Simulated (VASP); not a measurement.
**TiO2 (space group Pbcn): computed properties**

All values below come from PBEsol GGA, VASP's PBE PAW potentials (set 64) (plane waves; VASP).

```
Property                                                                                                          Result
---------------------------------------------  -------------------------------------------------------------------------
space group                                                                                                    Pbcn (60)
cell                                           a = 4.538 Å, b = 5.500 Å, c = 4.890 Å, α = 90.00°, β = 90.00°, γ = 90.00°
volume per atom                                                                                            10.17 Å³/atom
band gap (over mesh and band path)                                                                               2.61 eV
smallest direct gap (over mesh and band path)                                                                    2.67 eV
band-edge character                                                                                     indirect, Γ to Z
density                                                                                                       4.35 g/cm³
```

```cif
data_O8Ti4
_chemical_formula_sum 'Ti4 O8'
_space_group_name_H-M_alt 'Pbcn'
_space_group_IT_number 60
_space_group_name_Hall '-P 2n 2ab'
_cell_length_a 4.53806
_cell_length_b 5.50017
_cell_length_c 4.88967
_cell_angle_alpha 90.000
_cell_angle_beta 90.000
_cell_angle_gamma 90.000
loop_
_atom_site_label
_atom_site_type_symbol
_atom_site_symmetry_multiplicity
_atom_site_Wyckoff_symbol
_atom_site_fract_x
_atom_site_fract_y
_atom_site_fract_z
_atom_site_occupancy
Ti1 Ti 4 c 0.00000 0.17371 0.75000 1
O1 O 8 d 0.22846 0.11841 0.41855 1
```

The structure comes from a computed database's TiO2 entry (Pbcn); how it stands against other phases isn't given here. It was relaxed first. Symmetry was kept, so distortions that lower it aren't found.
